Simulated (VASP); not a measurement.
Consider the following.

```xyz
4
Lattice="2.0709 -3.5869 0.0000 2.0709 3.5869 0.0000 0.0000 0.0000 5.7325" Properties=species:S:1:pos:R:3 pbc="T T T"
Mn     4.1418     0.0000     2.8663
Mn     4.1418     0.0000     0.0000
Sb     2.0709     1.1956     1.4331
Sb     2.0709    -1.1956     4.2994
```
Starting moments (μB, in the order of the record's atoms Mn Mn Sb Sb): 3.8 3.8 -0.2 -0.2.

Level of theory: r2SCAN meta-GGA, VASP's PBE PAW potentials (set 64) (plane waves; VASP). Settings: 400 eV cut-off, 10×10×6 Γ-centred mesh, tetrahedra with Blöchl corrections, potentials Mn_pv Sb.

Unless said otherwise, spin-orbit coupling is left out, though it shifts the bands of the heavy elements here.

Problem. Estimate the cell moment, energy per atom (σ→0), band gap (over mesh and band path) with the smallest direct gap where there is one.

Solution. 
```yaml
band gap (over mesh and band path): none (metal, semimetal or under 0.01 eV)
cell_moment: 7.39 μB
energy per atom (σ→0): -20497 meV/atom
```

Problem. Give the moment on each site (PAW-sphere projection).

Solution. 
```tsv
site	moment (μB)
Mn1	3.81
Mn2	3.81
Sb3	-0.18
Sb4	-0.18
```

The absolute energy has meaning only against runs of the same code, potentials and settings.

The compound is MnSb in the NiAs type structure. It was relaxed first.
